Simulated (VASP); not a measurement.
# TiCl2 (P4_2/mnm) in VASP: single point with PBE+U

Aim: the single point of TiCl2 with PBE+U.

All numbers are computed with VASP 6.6.1; they aren't measurements. Logs are shortened: lines on timing, memory, paths and dates and some standing lists are left out, and cuts for length are marked.

## Step 1: The cell of the first run

The structure is tetragonal, space group P4_2/mnm (No. 136). The conventional cell has a = 5.985 Å, b = 5.985 Å, c = 3.934 Å, α = 90.00°, β = 90.00°, γ = 90.00°. Within 3.4 Å of Ti (site symmetry mmm) lie 6 Cl at 2.57 Å. Within 3.4 Å of Cl (site symmetry m2m) lie 3 Ti at 2.57 Å and 1 Cl at 3.32 Å.

## Step 2: Single point, PBE+U, collinear spin

Contents of INCAR:

```
PREC = Accurate
ENCUT = 500
EDIFF = 1E-6
ISMEAR = -1
SIGMA = 0.0904
LREAL = F
LASPH = T
NELM = 200
ALGO = Normal
ISIF = 2
LWAVE = F
LCHARG = T
ISPIN = 2
MAGMOM = 2 2 0 0 0 0
LORBIT = 11
LMAXMIX = 4
LDAU = T
LDAUTYPE = 2
LDAUL = 2 -1
LDAUU = 3.14 0
LDAUJ = 0 0
LDAUPRINT = 1
GGA = PE
LELF = T
LVHAR = T
NBANDS = 39
GGA_COMPAT = F
```

Contents of KPOINTS:

```
Automatic mesh
0
Gamma
  4 4 6
```

Contents of POSCAR:

```
TiCl2
1.0
    5.9848395000      0.0000000000      0.0000000000
    0.0000000000      5.9848395000      0.0000000000
    0.0000000000      0.0000000000      3.9341442800
Ti Cl
2 4
Direct
    0.0000000000      0.0000000000      0.0000000000
    0.5000000000      0.5000000000      0.5000000000
    0.3040000000      0.3040000000      0.0000000000
    0.6960000000      0.6960000000      0.0000000000
    0.8040000000      0.1960000000      0.5000000000
    0.1960000000      0.8040000000      0.5000000000
```

Potentials or basis: VASP PAW PBE potentials, release 64 (Ti_sv, Cl).

Started as:

```
$ cat potpaw_PBE.64/Ti_sv/POTCAR potpaw_PBE.64/Cl/POTCAR > POTCAR
$ mpirun -np 1 vasp_std > vasp.out
```

OUTCAR:

```text
PREC = Accurate
   ENCUT = 500
   EDIFF = 1E-6
   ISMEAR = -1
   LREAL = F
   LASPH = T
   NELM = 200
   ISIF = 2
   ISPIN = 2
   LORBIT = 11
   GGA = PE

 ion  position               nearest neighbor table
   1  0.000  0.000  0.000-   3 2.57   4 2.57   5 2.57   6 2.57   5 2.57   6 2.57
   2  0.500  0.500  0.500-   5 2.57   6 2.57   3 2.57   4 2.57   3 2.57   4 2.57
   3  0.304  0.304  0.000-   1 2.57   2 2.57   2 2.57
   4  0.696  0.696  0.000-   1 2.57   2 2.57   2 2.57
   5  0.804  0.196  0.500-   2 2.57   1 2.57   1 2.57
   6  0.196  0.804  0.500-   2 2.57   1 2.57   1 2.57

  LATTYP: Found a simple tetragonal cell.
 ALAT       =     5.9848395000
 C/A-ratio  =     0.6573516767

  Lattice vectors:

 A1 = (   5.9848395000,   0.0000000000,   0.0000000000)
 A2 = (   0.0000000000,   5.9848395000,   0.0000000000)
 A3 = (   0.0000000000,   0.0000000000,   3.9341442800)

Analysis of symmetry for initial positions (statically):
=====================================================================
 Subroutine PRICEL returns:
 Original cell was already a primitive cell.

 Routine SETGRP: Setting up the symmetry group for a
 simple tetragonal supercell.

 Subroutine GETGRP returns: Found 16 space group operations
 (whereof  8 operations were pure point group operations)
 out of a pool of 16 trial point group operations.

The static configuration has the point symmetry D_2h.
 The point group associated with its full space group is D_4h.

Analysis of symmetry for dynamics (positions and initial velocities):
=====================================================================
 Subroutine PRICEL returns:
 Original cell was already a primitive cell.

 Routine SETGRP: Setting up the symmetry group for a
 simple tetragonal supercell.

 Subroutine GETGRP returns: Found 16 space group operations
 (whereof  8 operations were pure point group operations)
 out of a pool of 16 trial point group operations.

The dynamic configuration has the point symmetry D_2h.
 The point group associated with its full space group is D_4h.

Analysis of structural, dynamic, and magnetic symmetry:
=====================================================================
 Subroutine PRICEL returns:
 Original cell was already a primitive cell.

 Routine SETGRP: Setting up the symmetry group for a
 simple tetragonal supercell.

 Subroutine GETGRP returns: Found 16 space group operations
 (whereof  8 operations were pure point group operations)
 out of a pool of 16 trial point group operations.

The overall configuration has the point symmetry D_2h.
 The point group associated with its full space group is D_4h.

 Subroutine INISYM returns: Found 16 space group operations
 (whereof  8 operations are pure point group operations),
 and found     1 'primitive' translations

----------------------------------------------------------------------------------------

                                     Primitive cell

  volume of cell :     140.9144

  direct lattice vectors                    reciprocal lattice vectors
     5.984839500  0.000000000  0.000000000     0.167088858  0.000000000  0.000000000
     0.000000000  5.984839500  0.000000000     0.000000000  0.167088858  0.000000000
     0.000000000  0.000000000  3.934144280     0.000000000  0.000000000  0.254184882

  length of vectors
     5.984839500  5.984839500  3.934144280     0.167088858  0.167088858  0.254184882

  position of ions in fractional coordinates (direct lattice)
     0.000000000  0.000000000  0.000000000
     0.500000000  0.500000000  0.500000000
     0.304000000  0.304000000  0.000000000
     0.696000000  0.696000000  0.000000000
     0.804000000  0.196000000  0.500000000
     0.196000000  0.804000000  0.500000000

  ion indices of the primitive-cell ions
   primitive index   ion index
                 1           1
                 2           2
                 3           3
                 4           4
                 5           5
                 6           6
[... 104 lines left out ...]
   LEPSILON=     F    determine dielectric tensor
   LRPA    =     F    only Hartree local field effects (RPA)
 spin polarized calculation
  energy-cutoff  :      500.00
  volume of cell :      140.91
 maximum number of plane-waves:      3620
 NGX is ok and might be reduce to    48
   NGX = 21   NGY = 21   NGZ = 15

atom =   1  type =  1  l = 2

 onsite density matrix

spin component  1

  0.4553  0.0000  0.3746  0.0000 -0.0000
  0.0000  0.4480  0.0000  0.3721  0.0000
  0.3746  0.0000  0.4510  0.0000  0.0000
  0.0000  0.3721  0.0000  0.4480  0.0000
 -0.0000  0.0000  0.0000  0.0000  0.0225

spin component  2

  0.0433  0.0000 -0.0246  0.0000  0.0000
  0.0000  0.0353  0.0000 -0.0244  0.0000
 -0.0246  0.0000  0.0253  0.0000 -0.0000
  0.0000 -0.0244  0.0000  0.0353  0.0000
  0.0000  0.0000 -0.0000  0.0000  0.0134

 occupancies and eigenvectors

  o =  0.0081  v =  0.0000  0.0000  0.0000  0.0000  0.0000 -0.5727  0.0000 -0.8198  0.0000  0.0000      0.0000  0.0000  0.0000  0.0000  0.0000  0.0000  0.0000  0.0000  0.0000  0.0000
  o =  0.0110  v =  0.0000  0.0000  0.0000  0.0000  0.0000  0.0000 -0.7071  0.0000 -0.7071 -0.0000      0.0000  0.0000  0.0000  0.0000  0.0000  0.0000  0.0000  0.0000  0.0000  0.0000
  o =  0.0134  v =  0.0000  0.0000  0.0000  0.0000  0.0000  0.0000 -0.0000  0.0000  0.0000  1.0000      0.0000  0.0000  0.0000  0.0000  0.0000  0.0000  0.0000  0.0000  0.0000  0.0000
  o =  0.0225  v =  0.0000  0.0000 -0.0000 -0.0000  1.0000  0.0000  0.0000  0.0000  0.0000  0.0000      0.0000  0.0000  0.0000  0.0000  0.0000  0.0000  0.0000  0.0000  0.0000  0.0000
  o =  0.0597  v =  0.0000  0.0000  0.0000  0.0000  0.0000  0.0000  0.7071  0.0000 -0.7071  0.0000      0.0000  0.0000  0.0000  0.0000  0.0000  0.0000  0.0000  0.0000  0.0000  0.0000
  o =  0.0605  v =  0.0000  0.0000  0.0000  0.0000  0.0000 -0.8198  0.0000  0.5727  0.0000 -0.0000      0.0000  0.0000  0.0000  0.0000  0.0000  0.0000  0.0000  0.0000  0.0000  0.0000
  o =  0.0759  v = -0.0000  0.7071  0.0000 -0.7071 -0.0000  0.0000  0.0000  0.0000  0.0000  0.0000      0.0000  0.0000  0.0000  0.0000  0.0000  0.0000  0.0000  0.0000  0.0000  0.0000
  o =  0.0786  v =  0.7051  0.0000 -0.7091 -0.0000 -0.0000  0.0000  0.0000  0.0000  0.0000  0.0000      0.0000  0.0000  0.0000  0.0000  0.0000  0.0000  0.0000  0.0000  0.0000  0.0000
  o =  0.8202  v = -0.0000 -0.7071 -0.0000 -0.7071  0.0000  0.0000  0.0000  0.0000  0.0000  0.0000      0.0000  0.0000  0.0000  0.0000  0.0000  0.0000  0.0000  0.0000  0.0000  0.0000
  o =  0.8277  v =  0.7091 -0.0000  0.7051 -0.0000  0.0000  0.0000  0.0000  0.0000  0.0000  0.0000      0.0000  0.0000  0.0000  0.0000  0.0000  0.0000  0.0000  0.0000  0.0000  0.0000

atom =   2  type =  1  l = 2

 onsite density matrix

spin component  1

  0.4553  0.0000 -0.3746  0.0000 -0.0000
  0.0000  0.4480  0.0000 -0.3721  0.0000
 -0.3746  0.0000  0.4510  0.0000 -0.0000
  0.0000 -0.3721  0.0000  0.4480  0.0000
 -0.0000  0.0000 -0.0000  0.0000  0.0225

spin component  2

  0.0433  0.0000  0.0246  0.0000  0.0000
  0.0000  0.0353  0.0000  0.0244  0.0000
  0.0246  0.0000  0.0253  0.0000 -0.0000
  0.0000  0.0244  0.0000  0.0353  0.0000
  0.0000  0.0000 -0.0000  0.0000  0.0134

 occupancies and eigenvectors

  o =  0.0081  v =  0.0000  0.0000  0.0000  0.0000  0.0000 -0.5727 -0.0000  0.8198  0.0000  0.0000      0.0000  0.0000  0.0000  0.0000  0.0000  0.0000  0.0000  0.0000  0.0000  0.0000
  o =  0.0110  v =  0.0000  0.0000  0.0000  0.0000  0.0000  0.0000 -0.7071  0.0000  0.7071 -0.0000      0.0000  0.0000  0.0000  0.0000  0.0000  0.0000  0.0000  0.0000  0.0000  0.0000
  o =  0.0134  v =  0.0000  0.0000  0.0000  0.0000  0.0000 -0.0000  0.0000  0.0000  0.0000 -1.0000      0.0000  0.0000  0.0000  0.0000  0.0000  0.0000  0.0000  0.0000  0.0000  0.0000
  o =  0.0225  v =  0.0000 -0.0000  0.0000 -0.0000  1.0000  0.0000  0.0000  0.0000  0.0000  0.0000      0.0000  0.0000  0.0000  0.0000  0.0000  0.0000  0.0000  0.0000  0.0000  0.0000
  o =  0.0597  v =  0.0000  0.0000  0.0000  0.0000  0.0000  0.0000 -0.7071  0.0000 -0.7071 -0.0000      0.0000  0.0000  0.0000  0.0000  0.0000  0.0000  0.0000  0.0000  0.0000  0.0000
  o =  0.0605  v =  0.0000  0.0000  0.0000  0.0000  0.0000 -0.8198 -0.0000 -0.5727  0.0000  0.0000      0.0000  0.0000  0.0000  0.0000  0.0000  0.0000  0.0000  0.0000  0.0000  0.0000
  o =  0.0759  v = -0.0000 -0.7071 -0.0000 -0.7071 -0.0000  0.0000  0.0000  0.0000  0.0000  0.0000      0.0000  0.0000  0.0000  0.0000  0.0000  0.0000  0.0000  0.0000  0.0000  0.0000
  o =  0.0786  v =  0.7051 -0.0000  0.7091 -0.0000 -0.0000  0.0000  0.0000  0.0000  0.0000  0.0000      0.0000  0.0000  0.0000  0.0000  0.0000  0.0000  0.0000  0.0000  0.0000  0.0000
  o =  0.8202  v = -0.0000  0.7071  0.0000 -0.7071  0.0000  0.0000  0.0000  0.0000  0.0000  0.0000      0.0000  0.0000  0.0000  0.0000  0.0000  0.0000  0.0000  0.0000  0.0000  0.0000
  o =  0.8277  v =  0.7091  0.0000 -0.7051 -0.0000  0.0000  0.0000  0.0000  0.0000  0.0000  0.0000      0.0000  0.0000  0.0000  0.0000  0.0000  0.0000  0.0000  0.0000  0.0000  0.0000

 number of electron      51.9999984 magnetization       4.0000227

 Free energy of the ion-electron system (eV)
  ---------------------------------------------------
  ext. energy  EPLUGINS =         0.00000000
  ---------------------------------------------------
  free energy    TOTEN  =       -28.75370840 eV

  energy without entropy =      -28.75368848  energy(sigma->0) =      -28.75369844

 E-fermi :   5.0006     XC(G=0):  -8.8910

 val. band max:        4.0301164209   @ k =   0.0000   0.0000   0.5000
 cond. band min:       5.9298121745   @ k =   0.0000   0.0000   0.1667
 fundamental gap:      1.8996957537
 Fermi energy:         5.0006493596

 spin component 1

 k-point     1 :       0.0000    0.0000    0.0000
  band No.  band energies     occupation
      1     -53.2043      1.00000
      2     -53.2040      1.00000
      3     -29.6231      1.00000
      4     -29.6231      1.00000
      5     -29.5798      1.00000
      6     -29.5798      1.00000
[... 973 lines left out ...]
     37       9.5637      0.00000
     38       9.5637      0.00000
 Fermi energy:         5.0006493596

 spin component 2

 k-point     1 :       0.0000    0.0000    0.0000
  band No.  band energies     occupation
      1     -51.6121      1.00000
      2     -51.6118      1.00000
      3     -28.2438      1.00000
      4     -28.2438      1.00000
      5     -28.0576      1.00000
      6     -28.0576      1.00000
[... 973 lines left out ...]
     37       9.6670      0.00000
     38       9.6670      0.00000
 [bands above 38 left out]

------------------------ aborting loop because EDIFF is reached ----------------------------------------

  FORCE on cell =-STRESS in cart. coord.  units (eV):
  Direction    XX          YY          ZZ          XY          YZ          ZX
  --------------------------------------------------------------------------------------
  -------------------------------------------------------------------------------------
  Total        0.9202550      0.9202550      1.4331995      0.0000000      0.0000000      0.0000000
  in kB       10.4631748     10.4631748     16.2952838      0.0000000      0.0000000      0.0000000
  external PRESSURE =      12.4072111 kB  Pullay stress =       0.0000000 kB

 VOLUME and BASIS-vectors are now :
 -----------------------------------------------------------------------------
  energy-cutoff  :      500.00
  volume of cell :      140.91
      direct lattice vectors                 reciprocal lattice vectors
     5.984839500  0.000000000  0.000000000     0.167088858  0.000000000  0.000000000
     0.000000000  5.984839500  0.000000000     0.000000000  0.167088858  0.000000000
     0.000000000  0.000000000  3.934144280     0.000000000  0.000000000  0.254184882

 POSITION                                       TOTAL-FORCE (eV/Angst)
 -----------------------------------------------------------------------------------
      0.00000      0.00000      0.00000         0.000000      0.000000     -0.000000
      2.99242      2.99242      1.96707         0.000000      0.000000     -0.000000
      1.81939      1.81939      0.00000        -0.058715     -0.058715      0.000000
      4.16545      4.16545      0.00000         0.058715      0.058715     -0.000000
      4.81181      1.17303      1.96707        -0.058715      0.058715     -0.000000
      1.17303      4.81181      1.96707         0.058715     -0.058715     -0.000000
 -----------------------------------------------------------------------------------
    total drift:                                0.000000     -0.000000     -0.000000

  FREE ENERGIE OF THE ION-ELECTRON SYSTEM (eV)
  ---------------------------------------------------
  free  energy   TOTEN  =       -28.7537084010 eV

  energy  without entropy=      -28.7536884817  energy(sigma->0) =      -28.75369844

 total charge

# of ion       s       p       d       tot
------------------------------------------
    1        2.104   6.046   1.961  10.111
    2        2.104   6.046   1.961  10.111
    3        1.589   3.584   0.000   5.173
    4        1.589   3.584   0.000   5.173
    5        1.589   3.584   0.000   5.173
    6        1.589   3.584   0.000   5.173
--------------------------------------------------
tot         10.564  26.428   3.922  40.914

 magnetization (x)

# of ion       s       p       d       tot
------------------------------------------
    1        0.015   0.011   1.662   1.688
    2        0.015   0.011   1.662   1.688
    3       -0.001  -0.013   0.000  -0.014
    4       -0.001  -0.013   0.000  -0.014
    5       -0.001  -0.013   0.000  -0.014
    6       -0.001  -0.013   0.000  -0.014
--------------------------------------------------
tot          0.024  -0.030   3.325   3.319
```

It took 10 min on 1 thread of Oxide Virtual Turin-like, shared host; peak memory 0.35 GiB.

What came out:

* Free energy: -28.7537 eV
* Pressure: 1.2 GPa
* Largest force: 0.083 eV/Å
* Band gap on the k mesh: 1.90 eV (least direct gap 1.99 eV)
* Net moment: 4.00 μB per cell
* Site moments: Ti +1.69; Cl -0.01 μB
* Valence electrons inside the program's atomic spheres: Ti 10.11; Cl 5.17

Forces in eV/Å, atoms in the order of the input:
```
Ti   0.000  0.000  0.000
Ti   0.000  0.000  0.000
Cl  -0.059 -0.059  0.000
Cl   0.059  0.059  0.000
Cl  -0.059  0.059  0.000
Cl   0.059 -0.059  0.000
```

Eigenvalues of the final occupation matrices:
```
    site  spin  trace               eigenvalues
site 1 d     1   1.82  0.02 0.08 0.08 0.82 0.83
site 1 d     2   0.15  0.01 0.01 0.01 0.06 0.06
site 2 d     1   1.82  0.02 0.08 0.08 0.82 0.83
site 2 d     2   0.15  0.01 0.01 0.01 0.06 0.06
```

A k mesh can miss the band edges.
